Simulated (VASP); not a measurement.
Computed with PBEsol GGA, VASP's PBE PAW potentials (set 64) (plane waves; VASP 6.6.1).

VASP ran on this input.

**KPOINTS**
```
k-points along high-symmetry lines
12
Line-mode
Reciprocal
  0.000000   0.000000   0.000000 ! GAMMA
  0.000000   0.000000  -0.500000 ! T

  0.000000   0.000000  -0.500000 ! T
 -0.328125   0.328125  -0.500000 ! H_2

 -0.343750   0.328125  -0.187500 ! H_0
  0.000000   0.500000   0.500000 ! L

  0.000000   0.500000   0.500000 ! L
  0.000000   0.000000   0.000000 ! GAMMA

  0.000000   0.000000   0.000000 ! GAMMA
 -0.335937   0.335937   0.000000 ! S_0

 -0.335937   0.328125  -0.343750 ! S_2
 -0.500000   0.000000  -1.000000 ! F

 -0.500000   0.000000  -1.000000 ! F
  0.000000   0.000000   0.000000 ! GAMMA
```

File POSCAR:
```
AlIn3Sb4
1.0
  0.0000000000   3.2151634713   3.2151634713
  3.2151634713   0.0000000000   3.2151634713
 12.8624105638  12.8624105638  -0.0017566786
In Sb Al
3 4 1
direct
  0.0080769336   0.0080769336   0.9939422998
  0.0003371514   0.0003371514   0.2497471364
  0.9930984801   0.9930984801   0.5051761399
  0.2532354404   0.2532354404   0.0600734197
  0.2456415141   0.2456415141   0.3157688645
  0.2385001036   0.2385001036   0.5711249224
  0.2619367943   0.2619367943   0.8035474043
  0.9991735826   0.9991735826   0.7506198131
```

**INCAR**
```
SYSTEM  =  AlIn3Sb4
PREC  =  Accurate; ENCUT  =  400; LREAL  =  F
LASPH  =  T; ICHARG  =  11
EDIFF  =  1E-7; NELM  =  100; ALGO  =  Normal
LMAXMIX  =  4
ISMEAR  =  0; SIGMA  =  0.05
GGA  =  PS
LWAVE  =  F; LCHARG  =  F; LORBIT  =  11
```

POTCAR, in this order: In_d Sb Al (PBE.64 set). Program: vasp_std. Read from the step before: CHGCAR.

The resulting files:

File OSZICAR:
```
       N       E                     dE             d eps       ncg     rms          rms(c)
DAV:   1     0.473476434899E+03    0.47348E+03   -0.22261E+04  6216   0.134E+03
DAV:   2     0.259047370981E+02   -0.44757E+03   -0.43681E+03  6576   0.358E+02
DAV:   3    -0.241755821210E+02   -0.50080E+02   -0.48381E+02  7767   0.143E+02
DAV:   4    -0.263429363663E+02   -0.21674E+01   -0.21374E+01  7390   0.328E+01
DAV:   5    -0.264525760854E+02   -0.10964E+00   -0.10940E+00  9839   0.653E+00
DAV:   6    -0.264541144248E+02   -0.15383E-02   -0.15380E-02  8410   0.708E-01
DAV:   7    -0.264542009547E+02   -0.86530E-04   -0.86525E-04  9542   0.170E-01
DAV:   8    -0.264542029783E+02   -0.20237E-05   -0.20239E-05  8955   0.265E-02
DAV:   9    -0.264542030918E+02   -0.11350E-06   -0.11375E-06  8526   0.608E-03
DAV:  10    -0.264542030952E+02   -0.33715E-08   -0.28736E-08  4863   0.121E-03
   1 F= -.26454203E+02 E0= -.26451700E+02  d E =-.500713E-02
```

File OUTCAR:
```
 val. band max:        4.8156518630   @ k =   0.0000   0.0000   0.0000

 cond. band min:       4.8859640067   @ k =   0.0000   0.0000  -0.0455



 k-point     1 :       0.0000    0.0000    0.0000
  band No.  band energies     occupation
      1      -9.7275      2.00000
      2      -9.7063      2.00000
      3      -9.6904      2.00000
      4      -9.6904      2.00000
      5      -9.6859      2.00000
      6      -9.6755      2.00000
      7      -9.6755      2.00000
      8      -9.6636      2.00000
      9      -9.6636      2.00000
     10      -9.6125      2.00000
     11      -9.6125      2.00000
     12      -9.5978      2.00000
     13      -9.5978      2.00000
     14      -9.5884      2.00000
     15      -9.5884      2.00000
     16      -5.9092      2.00000
     17      -5.3960      2.00000
     18      -5.3552      2.00000
     19      -4.5601      2.00000
     20      -0.8077      2.00000
     21       1.0779      2.00000
     22       1.3101      2.00000
     23       3.6012      2.00000
     24       3.6012      2.00000
     25       4.1355      2.00000
     26       4.1356      2.00000
     27       4.3046      2.00000
     28       4.3046      2.00000
     29       4.6754      2.00000
     30       4.7998      1.72932
     31       4.8156      1.48666
     32       4.8157      1.48571
     33       5.3470      0.00000
     34       5.7054      0.00000
     35       5.8622      0.00000
     36       7.6294      0.00000
     37       7.6667      0.00000

 k-point     2 :       0.0000    0.0000   -0.0455
  band No.  band energies     occupation
      1      -9.7275      2.00000
      2      -9.7063      2.00000
      3      -9.6904      2.00000
      4      -9.6904      2.00000
      5      -9.6859      2.00000
      6      -9.6755      2.00000
      7      -9.6755      2.00000
      8      -9.6636      2.00000
      9      -9.6636      2.00000
     10      -9.6125      2.00000
     11      -9.6125      2.00000
     12      -9.5978      2.00000
...
```

The band edges printed at the top of the OUTCAR don't enclose a real gap: bands 31 and 32 touch at Γ, where both are partly filled, so the gap is zero at this level. Semilocal functionals such as PBEsol make gaps too small and close that of InSb.

The density is held fixed in this step, so its total energy and stress have no physical meaning. Unless said otherwise, spin-orbit coupling is left out, though it shifts the bands of the heavy elements here.

The structure was generated: AlIn3Sb4 was put into an ordered model structure (R3m), which need not be its known phase. It was relaxed first.
